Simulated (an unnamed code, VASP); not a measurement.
# Cross-check of WS2 (2H-WS2 5 layers, 2H (AA')) between VASP and the unnamed code, part 2 of 2

Aim: how closely do two programs agree when they are given the same cell, functional and k mesh? Of the first pair: The structure shown is the start of the unnamed-code relaxation below; VASP solves that cell, so the two are compared at the walk's first step.

VASP 6.6.1 and the unnamed code.

So far: Set-up; the unnamed code: relaxation, PBE with D4.

## (3) VASP: single point, PBE with D4, start cell, pair 1

Level of this step: PBE with D4, no spin polarisation; plane waves and PAW (S, W) (VASP).

The same cell, functional, mesh and smearing now go to VASP, with its own data sets.

Lines of VASP's logs that name or quote its potential files are left out.

The input, INCAR:

```
SYSTEM = WS2
PREC = Accurate
ENCUT = 520
EDIFF = 1E-06
NELM = 120
ISMEAR = -1
SIGMA = 0.05
LREAL = .FALSE.
ALGO = Normal
GGA = PE
IVDW = 13
NBANDS = 60
LASPH = .TRUE.
LORBIT = 11
LWAVE = .FALSE.
LCHARG = .FALSE.
ISIF = 2
LDIPOL = .TRUE.
IDIPOL = 3
DIPOL = 0.5 0.5 0.287
LVHAR = .TRUE.
GGA_COMPAT = .FALSE.
EFERMI = MIDGAP
NELMDL = -8
KPAR = 4
```

The input, POSCAR:

```
WS2
1.0
    3.1800000000      0.0000000000      0.0000000000
   -1.5900000000      2.7539610000      0.0000000000
    0.0000000000      0.0000000000     82.5562020000
S W
10 5
Direct
    0.3333333333      0.6666666667      0.1090166430
    0.3333333333      0.6666666667      0.1511166902
    0.0000000000      0.0000000000      0.1874555712
    0.0000000000      0.0000000000      0.2295556184
    0.3333333333      0.6666666667      0.2658944994
    0.3333333333      0.6666666667      0.3079945587
    0.0000000000      0.0000000000      0.3443334397
    0.0000000000      0.0000000000      0.3864334869
    0.3333333333      0.6666666667      0.4227723678
    0.3333333333      0.6666666667      0.4648724150
    0.0000000000      0.0000000000      0.1300666666
    0.3333333333      0.6666666667      0.2085055948
    0.0000000000      0.0000000000      0.2869445351
    0.3333333333      0.6666666667      0.3653834633
    0.0000000000      0.0000000000      0.4438223914
```

The input, KPOINTS:

```
Automatic mesh
0
Gamma
12 12 1
0 0 0
```

The projector-augmented-wave data sets are S and W (PBE family, release 64).

On the command line:

```
$ mpirun -np 4 vasp_std
```

Numbers of over 12 decimals in the logs are rounded to 6 here.

Output:

```text
[banner, memory and clock lines left out]
running    4 mpi-ranks, on    1 nodes
 distrk:  each k-point on    1 cores,    4 groups
 distr:  one band on    1 cores,    1 groups

 POSCAR found type information on POSCAR S W
 POSCAR found :  2 types and      15 ions
 LDA part: xc-table for (Slater+PW92), standard interpolation
|                                                                             |
|           W    W    AA    RRRRR   N    N  II  N    N   GGGG   !!!           |
|           W    W   A  A   R    R  NN   N  II  NN   N  G    G  !!!           |
|           W    W  A    A  R    R  N N  N  II  N N  N  G       !!!           |
|           W WW W  AAAAAA  RRRRR   N  N N  II  N  N N  G  GGG   !            |
|           WW  WW  A    A  R   R   N   NN  II  N   NN  G    G                |
|           W    W  A    A  R    R  N    N  II  N    N   GGGG   !!!           |
|                                                                             |
|     One of the lattice vectors is very long (>50 A), but AMIN is rather     |
|     large. This can spoil convergence since charge sloshing might occur     |
|     along the long lattice vector. If problems with convergence are         |
|     observed, try to decrease AMIN to a smaller value (e.g. 0.01).          |
|     Note: This warning only applies if the self-consistency cycle is        |
|     used.                                                                   |
|                                                                             |

 POSCAR, INCAR and KPOINTS ok, starting setup
 FFT: planning ... GRIDC
 FFT: planning ... GRID_SOFT
 FFT: planning ... GRID
 WAVECAR not read
 entering main loop
       N       E                     dE             d eps       ncg     rms          rms(c)
DAV:   1     0.678851821490E+03    0.67885E+03   -0.32729E+04  2320   0.117E+03
DAV:   2    -0.215580102549E+02   -0.70041E+03   -0.67160E+03  3232   0.242E+02
DAV:   3    -0.120269351924E+03   -0.98711E+02   -0.97255E+02  2680   0.948E+01
DAV:   4    -0.124360846122E+03   -0.40915E+01   -0.40552E+01  3160   0.213E+01
DAV:   5    -0.124505765093E+03   -0.14492E+00   -0.14449E+00  3492   0.386E+00
DAV:   6    -0.124509312693E+03   -0.35476E-02   -0.35420E-02  3244   0.641E-01
DAV:   7    -0.124509491862E+03   -0.17917E-03   -0.17908E-03  3568   0.124E-01
DAV:   8    -0.124509497293E+03   -0.54313E-05   -0.54283E-05  3128   0.203E-02    0.497E+01
DAV:   9    -0.118088893328E+03    0.64206E+01   -0.42262E+01  3252   0.199E+01    0.234E+01
DAV:  10    -0.117279841189E+03    0.80905E+00   -0.22144E+01  3032   0.174E+01    0.143E+01
DAV:  11    -0.116086859297E+03    0.11930E+01   -0.32076E+00  3080   0.689E+00    0.248E+00
DAV:  12    -0.116078962174E+03    0.78971E-02   -0.64996E-01  3128   0.251E+00    0.101E+00
DAV:  13    -0.116071536733E+03    0.74254E-02   -0.56466E-02  3080   0.960E-01    0.990E-01
DAV:  14    -0.116070721316E+03    0.81542E-03   -0.55051E-03  3032   0.282E-01    0.423E-01
[...]
DAV:  25    -0.116069844558E+03   -0.24043E-04   -0.11710E-06  1936   0.260E-03    0.755E-03
DAV:  26    -0.116069853747E+03   -0.91886E-05   -0.26179E-07  1744   0.180E-03    0.528E-03
DAV:  27    -0.116069865796E+03   -0.12049E-04   -0.35885E-07  1732   0.173E-03    0.105E-03
DAV:  28    -0.116069874920E+03   -0.91237E-05   -0.18720E-07  1692   0.126E-03    0.149E-03
DAV:  29    -0.116069877152E+03   -0.22316E-05   -0.40308E-08  1392   0.690E-04    0.104E-03
DAV:  30    -0.116069880406E+03   -0.32542E-05   -0.30885E-08  1392   0.641E-04    0.421E-04
DAV:  31    -0.116069883228E+03   -0.28221E-05   -0.30898E-08  1512   0.415E-04    0.896E-04
DAV:  32    -0.116069883626E+03   -0.39826E-06   -0.26372E-09  1372   0.254E-04
   1 F= -.12204224E+03 E0= -.12204224E+03  d E =-.416103E-05
```

OUTCAR, selected parts (step 3):

```text
ion  position               nearest neighbor table
   1  0.333  0.667  0.109-  11 2.53  11 2.53  11 2.53
   2  0.333  0.667  0.151-  11 2.53  11 2.53  11 2.53
   3  0.000  0.000  0.187-  12 2.53  12 2.53  12 2.53
   4  0.000  0.000  0.230-  12 2.53  12 2.53  12 2.53
   5  0.333  0.667  0.266-  13 2.53  13 2.53  13 2.53
   6  0.333  0.667  0.308-  13 2.53  13 2.53  13 2.53
   7  0.000  0.000  0.344-  14 2.53  14 2.53  14 2.53
   8  0.000  0.000  0.386-  14 2.53  14 2.53  14 2.53
   9  0.333  0.667  0.423-  15 2.53  15 2.53  15 2.53
  10  0.333  0.667  0.465-  15 2.53  15 2.53  15 2.53
  11  0.000  0.000  0.130-   2 2.53   1 2.53   2 2.53   1 2.53   2 2.53   1 2.53
  12  0.333  0.667  0.209-   4 2.53   3 2.53   4 2.53   3 2.53   4 2.53   3 2.53
  13  0.000  0.000  0.287-   6 2.53   6 2.53   6 2.53   5 2.53   5 2.53   5 2.53
  14  0.333  0.667  0.365-   7 2.53   8 2.53   7 2.53   8 2.53   7 2.53   8 2.53
  15  0.000  0.000  0.444-   9 2.53  10 2.53   9 2.53  10 2.53   9 2.53  10 2.53

  LATTYP: Found a hexagonal cell.
 ALAT       =     3.1800000000
 C/A-ratio  =    25.9610698113

 Subroutine GETGRP returns: Found 12 space group operations
 (whereof  6 operations were pure point group operations)

The static configuration has the point symmetry C_3v.
 The point group associated with its full space group is D_3h.

 Found     19 irreducible k-points:

   k-points           NKPTS =     19   k-points in BZ     NKDIM =     19   number of bands    NBANDS=     60

   dimension x,y,z NGX =    24 NGY =   24 NGZ =  630
   dimension x,y,z NGXF=    48 NGYF=   48 NGZF= 1260

   ENCUT  =  520.0 eV  38.22 Ry    6.18 a.u.   5.91  5.91153.50*2*pi/ulx,y,z

   NELECT =      90.0000    total number of electrons

 k-points in reciprocal lattice and weights: Automatic mesh
   0.00000000  0.00000000  0.00000000       0.007
   0.08333333 -0.00000000  0.00000000       0.042
   0.16666667 -0.00000000  0.00000000       0.042
   0.25000000 -0.00000000  0.00000000       0.042
   0.33333333 -0.00000000  0.00000000       0.042
   0.41666667 -0.00000000  0.00000000       0.042
   0.50000000 -0.00000000  0.00000000       0.021
   0.08333333  0.08333333  0.00000000       0.042
   0.16666667  0.08333333  0.00000000       0.083
[...]
0.33333333  0.25000000  0.00000000       0.083
   0.33333333  0.33333333  0.00000000       0.014

 dipolmoment           0.000000      0.000000     -0.000004 electrons x Angstroem

 average (electrostatic) potential at core
       1 -92.8274       2 -92.8442       3 -92.8483       4 -92.8481       5 -92.8482
       6 -92.8482       7 -92.8482       8 -92.8483       9 -92.8442      10 -92.8275
      11 -47.4222      12 -47.4224      13 -47.4225      14 -47.4225      15 -47.4223

 E-fermi :  -0.7931

 k-point     1 :       0.0000    0.0000    0.0000
  band No.  band energies     occupation
    ...
     41      -2.2885      2.00000
     42      -2.0243      2.00000
     43      -1.7422      2.00000
     44      -1.5481      2.00000
     45      -1.4376      1.99999
     46       1.0561      0.00000
     47       1.0561      0.00000
     48       1.0873      0.00000
     49       1.0873      0.00000
     50       1.1297      0.00000
    ...

 k-point     2 :       0.0833   -0.0000    0.0000
  band No.  band energies     occupation
    ...
     41      -2.2931      2.00000
     42      -2.0017      2.00000
     43      -1.7851      2.00000
     44      -1.6356      2.00000
     45      -1.5519      2.00000
     46       0.8355      0.00000
     47       0.8486      0.00000
     48       0.8728      0.00000
     49       0.8979      0.00000
     50       0.9144      0.00000
    ...

 k-point     3 :       0.1667   -0.0000    0.0000
  band No.  band energies     occupation
    ...
     41      -2.2892      2.00000
     42      -2.1439      2.00000
     43      -2.0251      2.00000
     44      -1.9540      2.00000
     45      -1.9198      2.00000
     46       0.2462      0.00000
     47       0.3224      0.00000
     48       0.4434      0.00000
     49       0.5818      0.00000
     50       0.7008      0.00000
    ...

  DFT-D4 for vdW energy calculation

  Edisp (eV):   -5.97236

  Total     -19.48204   -19.48205   -49.23225     0.00000     0.00000     0.00000
  in kB     -43.17283   -43.17283  -109.10023     0.00000     0.00000     0.00000
  external pressure =      -65.15 kB  Pullay stress =        0.00 kB

  energy-cutoff  :      520.00
  volume of cell :      722.99
      direct lattice vectors                 reciprocal lattice vectors
     3.180000000  0.000000000  0.000000000     0.314465409  0.181556674  0.000000000
    -1.590000000  2.753961000  0.000000000     0.000000000  0.363113348  0.000000000
     0.000000000  0.000000000 82.556202000     0.000000000  0.000000000  0.012112960

 POSITION                                       TOTAL-FORCE (eV/Angst)
 -----------------------------------------------------------------------------------
     -0.00000      1.83597      9.00000        -0.000000      0.000000      2.783466
     -0.00000      1.83597     12.47562         0.000000      0.000000     -2.754881
      0.00000      0.00000     15.47562        -0.000000      0.000000      2.753798
      0.00000      0.00000     18.95124         0.000000      0.000000     -2.753272
     -0.00000      1.83597     21.95124        -0.000000      0.000000      2.753064
     -0.00000      1.83597     25.42686        -0.000000      0.000000     -2.753064
      0.00000      0.00000     28.42686         0.000000      0.000000      2.753272
      0.00000      0.00000     31.90248         0.000000      0.000000     -2.753798
     -0.00000      1.83597     34.90248         0.000000      0.000000      2.754881
     -0.00000      1.83597     38.37810         0.000000      0.000000     -2.783466
      0.00000      0.00000     10.73781         0.000000     -0.000000      0.008939
     -0.00000      1.83597     17.21343        -0.000000     -0.000000     -0.000041
      0.00000      0.00000     23.68905         0.000000      0.000000      0.000000
     -0.00000      1.83597     30.16467        -0.000000     -0.000000      0.000041
      0.00000      0.00000     36.64029         0.000000     -0.000000     -0.008939
 -----------------------------------------------------------------------------------
    total drift:                                0.000001     -0.000001     -0.000171

  FREE ENERGIE OF THE ION-ELECTRON SYSTEM (eV)
  ---------------------------------------------------
  free  energy   TOTEN  =      -122.0422389429 eV

  energy  without entropy=     -122.0422347819  energy(sigma->0) =     -122.04223686

 vacuum level on the upper side and lower side of the slab         4.185         4.185

 total charge
# of ion       s       p       d       tot
------------------------------------------
    1        1.365   2.285   0.000   3.649
    2        1.366   2.283   0.000   3.650
    3        1.367   2.283   0.000   3.649
    4        1.367   2.283   0.000   3.649
    5        1.367   2.283   0.000   3.649
    6        1.367   2.283   0.000   3.649
    7        1.367   2.283   0.000   3.649
    8        1.367   2.283   0.000   3.649
    9        1.366   2.283   0.000   3.650
   10        1.365   2.285   0.000   3.649
   11        0.510   0.590   3.985   5.084
   12        0.510   0.589   3.986   5.085
   13        0.510   0.589   3.986   5.085
   14        0.510   0.589   3.986   5.085
   15        0.510   0.590   3.985   5.084
--------------------------------------------------
tot         16.211  25.781  19.927  61.919

[... 3 further parts left out ...]
```

This run has no spin polarisation, so a moment on W, if there is one, isn't seen. The data set W keeps the semicore shell frozen, which is cheaper and a little less accurate.

## (4) Side by side

Known differences besides the potentials themselves: the unnamed code cuts the interaction across the vacuum, VASP repeats the sheet with a dipole correction (LDIPOL); the data sets hold 130 valence electrons in the unnamed code (on its default PAW (the set named soft_2) files) and 90 in VASP; the unnamed code takes its cutoff from its data sets, VASP runs at 520 eV. Total energies have different zeros and are not compared.

Forces on 8 of the 15 atoms, those with the largest forces and the largest differences (eV/Å; atoms numbered as in POSCAR):

```csv
atom,"unnamed code x, y, z","VASP x, y, z"
S1,"0.000, 0.000, 2.693","0.000, 0.000, 2.783"
S2,"0.000, 0.000, -2.659","0.000, 0.000, -2.755"
S3,"0.000, 0.000, 2.661","0.000, 0.000, 2.754"
S4,"0.000, 0.000, -2.660","0.000, 0.000, -2.753"
S7,"0.000, 0.000, 2.660","0.000, 0.000, 2.753"
S8,"0.000, 0.000, -2.661","0.000, 0.000, -2.754"
S9,"0.000, 0.000, 2.659","0.000, 0.000, 2.755"
S10,"0.000, 0.000, -2.693","0.000, 0.000, -2.783"
```

The forces differ by 44 meV/Å r.m.s., which is 3.4 % of the r.m.s. force of 1.301 eV/Å (both taken over all components). Where the cell holds vacuum, a pressure given here is an average over it and none of the material.

## (5) Other set-ups

Further runs change the set-up of one program: the unnamed code's method, potentials or start, or VASP's data sets, cutoff or form of LDA. The table gives that difference for each run.

```csv
run,r.m.s. force difference (meV/Å)
as above,44
VASP with the data sets S and W_sv and a cutoff of 400 eV,2.2
```

## (6) the unnamed code: relaxation, PBE with D4

This run makes the geometry at which the two programs are then compared.

The structure compared here is the end of the unnamed-code relaxation.

This is the run of step 2 again, met here at its other cell.

## (7) VASP: single point, PBE with D4, relaxed cell, pair 2

The same cell, functional, mesh and smearing now go to VASP, with its own data sets.

INCAR is that of step 3.

The input, POSCAR:

```
WS2
1.0
    3.1560698688      0.0000000000      0.0000000000
   -1.5780349344      2.7332366825      0.0000000000
    0.0000000000      0.0000000000     82.5562023315
S W
10 5
Direct
    0.3333333333      0.6666666667      0.1200760037
    0.3333333333      0.6666666667      0.1582437010
    0.0000000000      0.0000000000      0.1939957758
    0.0000000000      0.0000000000      0.2321458126
    0.3333333333      0.6666666667      0.2678693506
    0.3333333333      0.6666666667      0.3060197071
    0.0000000000      0.0000000000      0.3417432451
    0.0000000000      0.0000000000      0.3798932819
    0.3333333333      0.6666666667      0.4156453567
    0.3333333333      0.6666666667      0.4538130540
    0.0000000000      0.0000000000      0.1391697621
    0.3333333333      0.6666666667      0.2130707088
    0.0000000000      0.0000000000      0.2869445288
    0.3333333333      0.6666666667      0.3608183489
    0.0000000000      0.0000000000      0.4347192956
```

KPOINTS is that of step 3.

On the command line:

```
$ mpirun -np 4 vasp_std
```

Output:

```text
[banner, memory and clock lines left out]
running    4 mpi-ranks, on    1 nodes
[...]
LDA part: xc-table for (Slater+PW92), standard interpolation
 [... a notice as in an earlier step ...]

 POSCAR, INCAR and KPOINTS ok, starting setup
[...]
entering main loop
       N       E                     dE             d eps       ncg     rms          rms(c)
DAV:   1     0.712654364878E+03    0.71265E+03   -0.33058E+04  2344   0.117E+03
DAV:   2    -0.222198623009E+02   -0.73487E+03   -0.70417E+03  3256   0.249E+02
DAV:   3    -0.121821737310E+03   -0.99602E+02   -0.98380E+02  2756   0.968E+01
DAV:   4    -0.125305991631E+03   -0.34843E+01   -0.34561E+01  3088   0.203E+01
[...]
DAV:  29    -0.118334083511E+03   -0.19709E-05   -0.99767E-09  1344   0.383E-04    0.297E-04
DAV:  30    -0.118334085237E+03   -0.17260E-05   -0.90266E-09  1400   0.259E-04    0.642E-04
DAV:  31    -0.118334085984E+03   -0.74693E-06   -0.60912E-09  1444   0.203E-04
   1 F= -.12472345E+03 E0= -.12472345E+03  d E =-.142264E-05
```

From OUTCAR (step 7):

```text
  Edisp (eV):   -6.38937

  Total      -1.16926    -1.16926    -0.98737    -0.00000     0.00000    -0.00000
  in kB      -2.63056    -2.63056    -2.22135    -0.00000     0.00000    -0.00000
  external pressure =       -2.49 kB  Pullay stress =        0.00 kB

 POSITION                                       TOTAL-FORCE (eV/Angst)
 -----------------------------------------------------------------------------------
     -0.00000      1.82216      9.91302        -0.000000      0.000000      0.060180
     -0.00000      1.82216     13.06400        -0.000000      0.000000     -0.067827
      0.00000      0.00000     16.01555         0.000000     -0.000000      0.062635
      0.00000      0.00000     19.16508        -0.000000     -0.000000     -0.063477
     -0.00000      1.82216     22.11428         0.000000     -0.000000      0.063147
     -0.00000      1.82216     25.26382         0.000000     -0.000000     -0.063147
      0.00000      0.00000     28.21302        -0.000000     -0.000000      0.063477
      0.00000      0.00000     31.36255        -0.000000     -0.000000     -0.062635
     -0.00000      1.82216     34.31410        -0.000000      0.000000      0.067827
     -0.00000      1.82216     37.46508        -0.000000      0.000000     -0.060180
      0.00000      0.00000     11.48933        -0.000000      0.000000     -0.006696
     -0.00000      1.82216     17.59031         0.000000      0.000000     -0.000602
      0.00000      0.00000     23.68905         0.000000     -0.000000     -0.000000
     -0.00000      1.82216     29.78779         0.000000      0.000000      0.000602
      0.00000      0.00000     35.88877        -0.000000      0.000000      0.006696
 -----------------------------------------------------------------------------------
    total drift:                                0.000001     -0.000000      0.000070

  FREE ENERGIE OF THE ION-ELECTRON SYSTEM (eV)
  ---------------------------------------------------
  free  energy   TOTEN  =      -124.7234530690 eV

  energy  without entropy=     -124.7234516463  energy(sigma->0) =     -124.72345236

[... 1 part as in an earlier step ...]

[... 2 further parts left out ...]
[key lines of the parts left out:]
E-fermi :  -0.3390
```

## (8) Comparison

What differs besides the data sets and the points named for the pairs above, as far as they apply: the data sets hold 130 valence electrons in the unnamed code (on its default PAW (the set named soft_2) files) and 90 in VASP. Total energies have different zeros and are not compared.

Compared:

```csv
quantity,unnamed code,VASP,difference
gap on the k mesh (eV),1.016,1.040,-0.024
```

Forces on 7 of the 15 atoms, those with the largest forces and the largest differences (eV/Å; atoms numbered as in POSCAR):

```csv
atom,"unnamed code x, y, z","VASP x, y, z"
S2,"0.000, 0.000, 0.000","0.000, 0.000, -0.068"
S4,"0.000, 0.000, 0.000","0.000, 0.000, -0.063"
S5,"0.000, 0.000, 0.000","0.000, 0.000, 0.063"
S6,"0.000, 0.000, 0.000","0.000, 0.000, -0.063"
S7,"0.000, 0.000, 0.000","0.000, 0.000, 0.063"
S8,"0.000, 0.000, 0.000","0.000, 0.000, -0.063"
S9,"0.000, 0.000, 0.000","0.000, 0.000, 0.068"
```

The forces differ by 30 meV/Å r.m.s., where the r.m.s. force is 0.000 eV/Å in the unnamed code and 0.030 eV/Å in VASP: the atoms lie near their places of rest in the unnamed code, so a percentage would say little (all taken over all components). A gap on the mesh is an upper bound, since the band edges may lie between its points; neither run holds spin-orbit coupling, which can move the band edges of a compound of W. Where the cell holds vacuum, a pressure given here is an average over it and none of the material.

## (9) What came out

| Property | Result |
| --- | --- |
| r.m.s. force difference (single point, PBE with D4, start cell, pair 1) | 3.4 % of the r.m.s. force |
| r.m.s. force difference (single point, PBE with D4, relaxed cell, pair 2) | 30 meV/Å |

What this shows: The r.m.s. force difference is 30 meV/Å (single point, PBE with D4, relaxed cell, pair 2), beyond the 12 meV/Å picked in this series as the mark of a large difference. The data sets hold unlike numbers of valence electrons (130 in the unnamed code and 90 in VASP), so part of the differences may come from the potentials. Single point, PBE with D4, start cell, pair 1, VASP with the data sets S and W_sv and a cutoff of 400 eV: r.m.s. force difference goes from 44 to 2.2 meV/Å. What causes the difference of the single point, PBE with D4, relaxed cell, pair 2 pair stays open here. Such differences can come from data sets, numerical settings and the points named under the comparisons, not from the functional's error against experiment.

[Lines on the potential files, build, host, timing and source positions are cut from VASP's logs without a mark.]

[Logs are printed without paths, hosts, clocks, repeated set-up lines and the standing remarks that a program may print on its own settings, such as how far it seeks lower states.]

[Hosts, paths, dates, database ids (printed as entryN), source tags and the programs' standing remarks are cut or masked in the printed files.]

[VASP runs that did not converge can be left out without a line of their own.]
